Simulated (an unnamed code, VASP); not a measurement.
# W (free-standing square W monolayer, spacing 3.069 A) in two plane-wave programs, part 2 of 2

Wanted: the spread between two codes on one cell, functional and k mesh. The cell is taken from a series of runs on this material, whose earlier steps may have relaxed, scaled, displaced or heated it; both programs get it as it stands.

VASP 6.6.1 and the unnamed code.

So far: The starting structure; the unnamed code: single point, PBEsol, pair 1; VASP: single point, PBEsol, pair 1; Comparison; the unnamed code: single point, PBEsol, pair 2.

**6. VASP: single point, PBEsol, pair 2**

Level of this step: PBEsol, spin-polarised from a ferromagnetic start; plane waves and PAW (W) (VASP).

The same cell, functional, mesh and smearing now go to VASP, with its own data sets.

INCAR

```
SYSTEM = W
PREC = Accurate
ENCUT = 520
EDIFF = 1E-06
NELM = 200
ISMEAR = -1
SIGMA = 0.1
LREAL = .FALSE.
ALGO = Normal
GGA = PS
NBANDS = 10
ISPIN = 2
MAGMOM = 1.45
LASPH = .TRUE.
LMAXMIX = 4
LORBIT = 11
LWAVE = .FALSE.
LCHARG = .FALSE.
ISIF = 2
NUPDOWN = 2.045
GGA_COMPAT = .FALSE.
```

POSCAR

```
W
1.0
    3.0690000000      0.0000000000      0.0000000000
    0.0000000000      3.0690000000      0.0000000000
    0.0000000000      0.0000000000     14.0000000000
W
1
Direct
    0.0000000000      0.0000000000      0.5000000000
```

KPOINTS

```
Automatic mesh
0
Gamma
6 6 1
0 0 0
```

The projector-augmented-wave data sets are W (PBE family, release 64).

Launch:

```console
> mpirun -np 1 vasp_std
```

Numbers of over 12 decimals in the logs are rounded to 6 here.

Log:

```text
[banner, memory and clock lines left out]
running    1 mpi-ranks, on    1 nodes
[...]
[... a notice as in an earlier step ...]

 LDA part: xc-table for (Slater+PW92), standard interpolation
 POSCAR, INCAR and KPOINTS ok, starting setup
[...]
entering main loop
       N       E                     dE             d eps       ncg     rms          rms(c)
DAV:   1     0.157421395694E+02    0.15742E+02   -0.16420E+03   400   0.365E+02
DAV:   2    -0.615837351407E+01   -0.21901E+02   -0.20329E+02   652   0.587E+01
DAV:   3    -0.829051841007E+01   -0.21321E+01   -0.20086E+01   546   0.213E+01
DAV:   4    -0.832715409521E+01   -0.36636E-01   -0.36402E-01   476   0.290E+00
[...]
DAV:  20    -0.793887612778E+01   -0.25804E-04   -0.19747E-06   434   0.399E-03    0.576E-04
DAV:  21    -0.793887965035E+01   -0.35226E-05   -0.24499E-07   420   0.159E-03    0.261E-04
DAV:  22    -0.793888041246E+01   -0.76211E-06   -0.23072E-08   392   0.570E-04
   1 F= -.79388804E+01 E0= -.78946396E+01  d E =-.884817E-01  mag=     2.0450
```

OUTCAR, selected parts (step 6):

```text
  Total       -7.4554819     -7.4554819     -0.0059504      0.0000000     -0.0000000      0.0000000
  in kB      -90.5867103    -90.5867103     -0.0722989      0.0000000     -0.0000000      0.0000000
  external PRESSURE =     -60.4152399 kB  Pullay stress =       0.0000000 kB

 POSITION                                       TOTAL-FORCE (eV/Angst)
 -----------------------------------------------------------------------------------
      0.00000      0.00000      7.00000         0.000000      0.000000      0.000000
 -----------------------------------------------------------------------------------
    total drift:                               -0.000000     -0.000000     -0.000000

  FREE ENERGIE OF THE ION-ELECTRON SYSTEM (eV)
  ---------------------------------------------------
  free  energy   TOTEN  =        -7.9388804125 eV

  energy  without entropy=       -7.8503987042  energy(sigma->0) =       -7.89463956

 magnetization (x)
# of ion       s       p       d       tot
------------------------------------------
    1        0.090   0.033   1.491   1.615

[... 2 parts as in an earlier step ...]

[... 1 further part left out ...]
[key lines of the parts left out:]
E-fermi :  -3.3227
```

**7. Comparison**

What differs besides the data sets and the points named for the pairs above, as far as they apply: the data sets hold 14 valence electrons in the unnamed code (on its default PAW (the set named soft_2) files) and 6 in VASP. Total energies have different zeros and are not compared.

The two programs side by side:

| quantity | unnamed code | VASP | difference |
| --- | --- | --- | --- |
| total moment, fixed by the input (μB) | 2.04 | 2.04 | 0.00 |
| moment on W1 (μB) | 1.45 | 1.61 | -0.16 |

Where the cell holds vacuum, a pressure given here is an average over it and none of the material.

**8. The unnamed code: single point, PBEsol, pair 3**

A single point takes one fixed geometry, so differences don't come from the geometry; what else differs is listed under the comparison.

The cell is taken from a series of runs on this material, whose earlier steps may have relaxed, scaled, displaced or heated it; both programs get it as it stands.

input.yaml

```yaml
crystal:
  lattice:
    - [3.069, 0.0, 0.0]
    - [0.0, 3.069, 0.0]
    - [0.0, 0.0, 14.0]
  atoms:
    - { symbol: W, position: [0.0, 0.0, 0.5], spin: 2.273 }
magnetization:
  spin_polarized: true
  initial_magnetization: 2.273
  spin_locking: { lock_magnetization: hard }
kpoints:
  mp_grid: { grid: [6, 6, 1] }
hamiltonian:
  xc: pbesol
scf:
  occupations: { method: fermi_dirac, width: 0.1 }
  max_iter: 120
  convergence: { dr2_threshold: 1.0e-08 }
basis:
  ecutwfc: 420.0
```

Launch:

```console
> dft run input.yaml --threads 1 --pin off --max-ram 2048MiB --backend cpu --events-out ev --progress --plain --runs-dir out
```

Log:

```text
[...]
Crystal: 1 atoms, lattice volume = 131.863 Å³
Basis set: ecut = 420 eV, 2583 PW (Γ)
Bands: 13, of which v1, the nominal top of the filled ones, is band 7 counted from 1 (6 counted from 0)
Symmetry: 16 space group operations
[...]
k-points: 10 of 36
[...]
Starting moments: Σ|m| = 2.273 μB on 1 of 1 site
[...]
Magnetization: 2.2730 μB (8.1365 up, 5.8635 down)
Absolute magnetization: 2.2733 μB (∫|ρ↑−ρ↓|, with the PAW one-centre terms)
[...]
Per-site moments (μB) at R_I (Å): [(1.619708, 1.2659625)]
Free energy (F): -10250.681558 eV
[...]
Internal energy: -10250.587146 eV  (E = F + TS)
E sigma→0 (E₀):  -10250.634352 eV
Entropy (-TS):   -0.094412 eV (-94.412 meV/atom)
Fermi energy:    -1.286587 (↑ -1.135117, ↓ -1.438056) eV
[...]
[key lines of the parts left out:]
SCF converged after 10 iterations
```

Elapsed: 4.7 s, on 1 thread of AMD EPYC 7R43 (Zen 3), shared host; peak memory 0.38 GiB.

**9. VASP: single point, PBEsol, pair 3**

The same cell, functional, mesh and smearing now go to VASP, with its own data sets.

Edit INCAR of step 6 so:

```diff
@@ -12,3 +12,3 @@
 ISPIN = 2
-MAGMOM = 1.45
+MAGMOM = 1.62
 LASPH = .TRUE.
@@ -19,3 +19,3 @@
 ISIF = 2
-NUPDOWN = 2.045
+NUPDOWN = 2.273
 GGA_COMPAT = .FALSE.
```

POSCAR is that of step 6.

KPOINTS is that of step 6.

Launch:

```console
> mpirun -np 1 vasp_std
```

Log:

```text
[... set-up lines as in an earlier step ...]
 entering main loop
       N       E                     dE             d eps       ncg     rms          rms(c)
DAV:   1     0.161573835201E+02    0.16157E+02   -0.16453E+03   400   0.365E+02
DAV:   2    -0.607931825016E+01   -0.22237E+02   -0.20674E+02   652   0.588E+01
DAV:   3    -0.822330264019E+01   -0.21440E+01   -0.20343E+01   546   0.214E+01
DAV:   4    -0.825938374603E+01   -0.36081E-01   -0.35829E-01   476   0.288E+00
[...]
DAV:  19    -0.790593116500E+01   -0.34044E-04   -0.20390E-06   420   0.462E-03    0.122E-03
DAV:  20    -0.790594041315E+01   -0.92482E-05   -0.58032E-07   430   0.250E-03    0.735E-04
DAV:  21    -0.790594071620E+01   -0.30305E-06   -0.27865E-07   430   0.154E-03
   1 F= -.79059407E+01 E0= -.78583772E+01  d E =-.951270E-01  mag=     2.2731
```

OUTCAR, selected parts (step 9):

```text
  Total       -7.0375192     -7.0375192     -0.0055098      0.0000000     -0.0000000      0.0000000
  in kB      -85.5083177    -85.5083177     -0.0669458      0.0000000     -0.0000000      0.0000000
  external PRESSURE =     -57.0278604 kB  Pullay stress =       0.0000000 kB

  FREE ENERGIE OF THE ION-ELECTRON SYSTEM (eV)
  ---------------------------------------------------
  free  energy   TOTEN  =        -7.9059407162 eV

  energy  without entropy=       -7.8108137601  energy(sigma->0) =       -7.85837724

 magnetization (x)
# of ion       s       p       d       tot
------------------------------------------
    1        0.094   0.037   1.669   1.800

[... 3 parts as in an earlier step ...]

[... 1 further part left out ...]
[key lines of the parts left out:]
E-fermi :  -3.2499
```

**10. Side by side**

What differs besides the data sets and the points named for the pairs above, as far as they apply: the data sets hold 14 valence electrons in the unnamed code (on its default PAW (the set named soft_2) files) and 6 in VASP. Total energies have different zeros and are not compared.

Compared:

| quantity | unnamed code | VASP | difference |
| --- | --- | --- | --- |
| total moment, fixed by the input (μB) | 2.27 | 2.27 | 0.00 |
| moment on W1 (μB) | 1.62 | 1.80 | -0.18 |

Where the cell holds vacuum, a pressure given here is an average over it and none of the material.

**11. Results**

```
difference in moment on W1 (single point, PBEsol, pair 1) : -0.14 μB
difference in moment on W1 (single point, PBEsol, pair 2) : -0.16 μB
difference in moment on W1 (single point, PBEsol, pair 3) : -0.18 μB
```

**Reading.** The difference in moment on W1 is -0.14 μB (single point, PBEsol, pair 1). The data sets hold unlike numbers of valence electrons (14 in the unnamed code and 6 in VASP), so part of the differences may come from the potentials. Pairs 1 and 2 hold one cell, so they aren't independent. 2 further pairs of this series are not shown here. Such differences can come from data sets, numerical settings and the points named under the comparisons, not from the functional's error against experiment.

[Lines on the potential files, build, host, timing and source positions are cut from VASP's logs without a mark.]

[Logs are printed without paths, hosts, clocks, repeated set-up lines and the standing remarks that a program may print on its own settings, such as how far it seeks lower states.]

[Hosts, paths, dates, database ids (printed as entryN), source tags and the programs' standing remarks are cut or masked in the printed files.]

[VASP runs that did not converge can be left out without a line of their own.]
